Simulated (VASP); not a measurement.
VASP ran on this input.

File KPOINTS:
```
Automatic mesh
0
Gamma
10 10 10
0 0 0
```

File POSCAR:
```
C
1
    0.0000000000     1.7835000000     1.7835000000
    1.7835000000     0.0000000000     1.7835000000
    1.7835000000     1.7835000000     0.0000000000
C
2
Direct
  0.0000000000   0.0000000000   0.0000000000
  0.2500000000   0.2500000000   0.2500000000
```

INCAR:
```
SYSTEM = C
PREC = Accurate
ENCUT = 520
EDIFF = 1E-6
NELM = 100
ALGO = Normal
LREAL = .FALSE.
LASPH = .TRUE.
ISMEAR = 0
SIGMA = 0.05
GGA = PE
LWAVE = .FALSE.
LCHARG = .FALSE.
ISIF = 2
IBRION = 0
NSW = 3
TEBEG = 300
```

POTCAR, in this order: C (PBE.64 set). Program: vasp_std.

The run wrote:

### standard output
```
 POSCAR found type information on POSCAR C
 POSCAR found :  1 types and       2 ions
 Reading from existing POTCAR

 -----------------------------------------------------------------------------
|                                                                             |
|     EEEEEEE  RRRRRR   RRRRRR   OOOOOOO  RRRRRR      ###     ###     ###     |
|     E        R     R  R     R  O     O  R     R     ###     ###     ###     |
|     E        R     R  R     R  O     O  R     R     ###     ###     ###     |
|     EEEEE    RRRRRR   RRRRRR   O     O  RRRRRR       #       #       #      |
|     E        R   R    R   R    O     O  R   R                               |
|     E        R    R   R    R   O     O  R    R      ###     ###     ###     |
|     EEEEEEE  R     R  R     R  OOOOOOO  R     R     ###     ###     ###     |
|                                                                             |
|     Fatal error! IBRION=0, but no entry for POTIM on file INCAR. MUST       |
|     be specified!                                                           |
|                                                                             |
|       ---->  I REFUSE TO CONTINUE WITH THIS SICK JOB ... BYE!!! <----       |
|                                                                             |
 -----------------------------------------------------------------------------
```

Task: From input and log, find the fault in this run and mend it.

Result: The cause: molecular dynamics (IBRION = 0) was asked for without POTIM. VASP stops with an error: Fatal error! IBRION=0, but no entry for POTIM on file INCAR. MUST be specified! ----> I REFUSE TO CONTINUE WITH THIS SICK JOB ... BYE!!! <---- To mend it, set POTIM to the time step in fs (1 to 2 fs suits most solids). The plain static run on this cell (PBE GGA, plane waves, VASP's PBE PAW potentials (set 64)) converges, and its OSZICAR ends with
```
   1 F= -.18185200E+02 E0= -.18185200E+02  d E =-.418666E-23
```

The compound is C in the diamond structure. The cell was not relaxed at this level.
